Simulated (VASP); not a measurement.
Computed with PBEsol GGA, VASP's PBE PAW potentials (set 64) (plane waves; VASP).

VASP ran on this input.

File POSCAR:
```
Au
2.0403730
  0.0000000000   0.9999998770   0.9999998770
  0.9999998770   0.0000000000   0.9999998770
  0.9999998770   0.9999998770   0.0000000000
Au
1
Cart
  0.0000000000   0.0000000000   0.0000000000
```

INCAR:
```
SYSTEM = Au
PREC = Accurate
ENCUT = 400
EDIFF = 1E-7
NELM = 100
ALGO = Normal
LREAL = .FALSE.
LASPH = .TRUE.
ISMEAR = 0
SIGMA = 0.05
GGA = PS
LMAXMIX = 6
LWAVE = .FALSE.
LCHARG = .FALSE.
LORBIT = 11
ICHARG = 11
```

File KPOINTS:
```
k-points along high-symmetry lines
15
Line-mode
Reciprocal
  0.000000   0.000000   0.000000 ! GAMMA
  0.500000   0.000000   0.500000 ! X

  0.500000   0.000000   0.500000 ! X
  0.625000   0.250000   0.625000 ! U

  0.375000   0.375000   0.750000 ! K
  0.000000   0.000000   0.000000 ! GAMMA

  0.000000   0.000000   0.000000 ! GAMMA
  0.500000   0.500000   0.500000 ! L

  0.500000   0.500000   0.500000 ! L
  0.500000   0.250000   0.750000 ! W

  0.500000   0.250000   0.750000 ! W
  0.500000   0.000000   0.500000 ! X
```

POTCAR, in this order: Au (PBE.64 set). Program: vasp_std. Read from the step before: CHGCAR.

Output of the run:

**OSZICAR**
```
       N       E                     dE             d eps       ncg     rms          rms(c)
DAV:   1     0.333085373785E+02    0.33309E+02   -0.50240E+03  1868   0.857E+02
DAV:   2    -0.375827879560E+01   -0.37067E+02   -0.34151E+02  1710   0.174E+02
DAV:   3    -0.404024296098E+01   -0.28196E+00   -0.28184E+00  1813   0.150E+01
DAV:   4    -0.404114887423E+01   -0.90591E-03   -0.90590E-03  1902   0.916E-01
DAV:   5    -0.404115479764E+01   -0.59234E-05   -0.59243E-05  1853   0.658E-02
DAV:   6    -0.404115485403E+01   -0.56390E-07   -0.56236E-07  1910   0.594E-03
   1 F= -.40411549E+01 E0= -.40411263E+01  d E =-.570527E-04
```

OUTCAR:
```
 val. band max:       10.1050663539   @ k =   0.5000   0.4286   0.5714

 cond. band min:      10.2763627997   @ k =   0.5000   0.0000   0.5000



 k-point     1 :       0.0000    0.0000    0.0000
  band No.  band energies     occupation
      1      -0.6239      2.00000
      2       4.6337      2.00000
      3       4.6337      2.00000
      4       4.6337      2.00000
      5       6.1720      2.00000
      6       6.1720      2.00000
      7      23.8262      0.00000
      8      27.8387      0.00000
      9      27.8387      0.00000

 k-point     2 :       0.0357    0.0000    0.0357
  band No.  band energies     occupation
      1      -0.5641      2.00000
      2       4.6020      2.00000
      3       4.6607      2.00000
      4       4.6607      2.00000
      5       6.1381      2.00000
      6       6.1854      2.00000
      7      23.9005      0.00000
      8      27.6082      0.00000
      9      27.8072      0.00000

 k-point     3 :       0.0714    0.0000    0.0714
  band No.  band energies     occupation
      1      -0.3859      2.00000
      2       4.5097      2.00000
      3       4.7413      2.00000
      4       4.7413      2.00000
      5       6.0395      2.00000
      6       6.2251      2.00000
      7      24.1187      0.00000
      8      27.0937      0.00000
      9      27.6866      0.00000

 k-point     4 :       0.1071    0.0000    0.1071
  band No.  band energies     occupation
      1      -0.0944      2.00000
      2       4.3643      2.00000
      3       4.8745      2.00000
      4       4.8745      2.00000
      5       5.8867      2.00000
      6       6.2896      2.00000
      7      24.4673      0.00000
      8      26.5422      0.00000
      9      27.4062      0.00000

 k-point     5 :       0.1429    0.0000    0.1429
  band No.  band energies     occupation
      1       0.3003      2.00000
      2       4.1770      2.00000
      3       5.0583      2.00000
      4       5.0583      2.00000
...
```

The density is held fixed in this step, so its total energy and stress have no physical meaning. Gold is a metal: the "val. band max" and "cond. band min" in the log are levels of one partly filled band at separate points of the path, and the space between them isn't a band gap. Unless said otherwise, spin-orbit coupling is left out, though it shifts the bands of the heavy elements here.

The structure comes from a measured Au entry (Fm-3m) of the Crystallography Open Database, whose conditions weren't checked. It was relaxed first.
